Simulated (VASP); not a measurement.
All values below come from LDA (Ceperley-Alder, Perdew-Zunger), VASP's LDA PAW potentials (set 64) (plane waves; VASP 6.6.1).

Input for VASP

**INCAR**
```
! general
SYSTEM   =  MnAs
PREC     =  Accurate
ENCUT    =  300   ! plane-wave cut-off (eV)
LREAL    =  F   ! projection in real space or not
LASPH    =  T   ! aspherical one-centre terms

! electronic loop
EDIFF    =  1E-6   ! SCF stop (eV)
NELM     =  100
ALGO     =  Normal   ! blocked Davidson
LMAXMIX  =  4

! smearing
ISMEAR   =  0   ! Gaussian
SIGMA    =  0.05   ! width (eV)

! spin
ISPIN    =  2
MAGMOM   =  2*3.5 2*0.0

! ions
ISIF     =  2

! output
LWAVE    =  F
LCHARG   =  F
LORBIT   =  11
```

KPOINTS:
```
kpoints
0
Gamma
  5 5 3
```

**POSCAR**
```
MnAs
1
    1.8600000000    -3.2216140000     0.0000000000
    1.8600000000     3.2216140000     0.0000000000
    0.0000000000     0.0000000000     5.7000000000
Mn As
2 2
Direct
  0.0000000000   0.0000000000   0.5000000000
  0.0000000000   0.0000000000   0.0000000000
  0.3333330000   0.6666670000   0.2500000000
  0.6666670000   0.3333330000   0.7500000000
```

POTCAR, in this order: Mn_pv As (LDA.64 set). Program: vasp_std.

The resulting files:

### OSZICAR
```
       N       E                     dE             d eps       ncg     rms          rms(c)
DAV:   1     0.247879111965E+03    0.24788E+03   -0.15281E+04  1216   0.102E+03
DAV:   2    -0.194875202415E+02   -0.26737E+03   -0.25647E+03  1088   0.326E+02
DAV:   3    -0.336037118679E+02   -0.14116E+02   -0.13760E+02  1230   0.832E+01
DAV:   4    -0.338741964474E+02   -0.27048E+00   -0.26970E+00  1124   0.107E+01
DAV:   5    -0.338775669233E+02   -0.33705E-02   -0.33695E-02  1180   0.139E+00    0.175E+01
DAV:   6    -0.356130959540E+02   -0.17355E+01   -0.40218E+01  1096   0.627E+01    0.241E+01
DAV:   7    -0.308297356751E+02    0.47834E+01   -0.18803E+01  1084   0.459E+01    0.509E+00
DAV:   8    -0.309009173015E+02   -0.71182E-01   -0.12227E+00  1102   0.558E+00    0.298E+00
DAV:   9    -0.308963984034E+02    0.45189E-02   -0.96869E-02  1096   0.246E+00    0.158E+00
DAV:  10    -0.308972464766E+02   -0.84807E-03   -0.29025E-02  1276   0.109E+00    0.767E-01
DAV:  11    -0.308988564710E+02   -0.16100E-02   -0.44718E-03  1102   0.571E-01    0.280E-01
DAV:  12    -0.308989929218E+02   -0.13645E-03   -0.98641E-04  1162   0.261E-01    0.716E-02
DAV:  13    -0.308989773307E+02    0.15591E-04   -0.95341E-05  1154   0.685E-02    0.349E-02
DAV:  14    -0.308989738292E+02    0.35014E-05   -0.21434E-05  1278   0.330E-02    0.981E-03
DAV:  15    -0.308989743334E+02   -0.50420E-06   -0.14877E-06   782   0.879E-03
   1 F= -.30898974E+02 E0= -.30896696E+02  d E =-.455661E-02  mag=     5.9829
```

**OUTCAR**
```
------------------------ aborting loop because EDIFF is reached ----------------------------------------
  FORCE on cell =-STRESS in cart. coord.  units (eV):
  Direction    XX          YY          ZZ          XY          YZ          ZX
  --------------------------------------------------------------------------------------
  Total       -5.6633664     -5.6633647     -7.3709420      0.0000000      0.0000000      0.0000000
  in kB     -132.8293185   -132.8292771   -172.8790148      0.0000000      0.0000000      0.0000000
  external PRESSURE =    -146.1792034 kB  Pullay stress =       0.0000000 kB
  volume of cell :       68.31
      direct lattice vectors                 reciprocal lattice vectors
     1.860000000 -3.221614000  0.000000000     0.268817204 -0.155201709  0.000000000
     1.860000000  3.221614000  0.000000000     0.268817204  0.155201709  0.000000000
     0.000000000  0.000000000  5.700000000     0.000000000  0.000000000  0.175438596
 POSITION                                       TOTAL-FORCE (eV/Angst)
 -----------------------------------------------------------------------------------
      0.00000      0.00000      2.85000         0.000000      0.000000      0.000000
      0.00000      0.00000      0.00000         0.000000      0.000000      0.000000
      1.86000      1.07387      1.42500        -0.000000     -0.000000     -0.000000
      1.86000     -1.07387      4.27500        -0.000000      0.000000     -0.000000
 -----------------------------------------------------------------------------------
    total drift:                               -0.000000     -0.000000      0.000000
  FREE ENERGIE OF THE ION-ELECTRON SYSTEM (eV)
  ---------------------------------------------------
  free  energy   TOTEN  =       -30.8989743334 eV

  energy  without entropy=      -30.8944177251  energy(sigma->0) =      -30.89669603

 total charge

# of ion       s       p       d       tot
------------------------------------------
    1        0.281   6.235   5.079  11.595
    2        0.281   6.235   5.079  11.595
    3        1.230   1.497   0.049   2.777
    4        1.230   1.497   0.049   2.777
--------------------------------------------------
tot          3.024  15.464  10.256  28.745

 magnetization (x)

# of ion       s       p       d       tot
------------------------------------------
    1        0.030   0.020   2.936   2.986
    2        0.030   0.020   2.936   2.986
    3        0.008  -0.104   0.008  -0.088
    4        0.008  -0.104   0.008  -0.088
--------------------------------------------------
tot          0.075  -0.168   5.889   5.796
```
(Selected blocks of OUTCAR.)

At this cut-off the stress carries a Pulay error, which pulls relaxed volumes low. The moments were started parallel, and other spin orders were not tried in this run.

The structure is a typed MnAs crystal (P6_3/mmc). The cell was not relaxed at this level. The k-mesh is coarse (spacing up to 0.39 per Å, 2π included), so the numbers may not be converged in it. The run is one of a series of settings (GGA removed, POTCAR Mn_pv As (LDA.64 set) against the base run), some of them coarse on purpose.
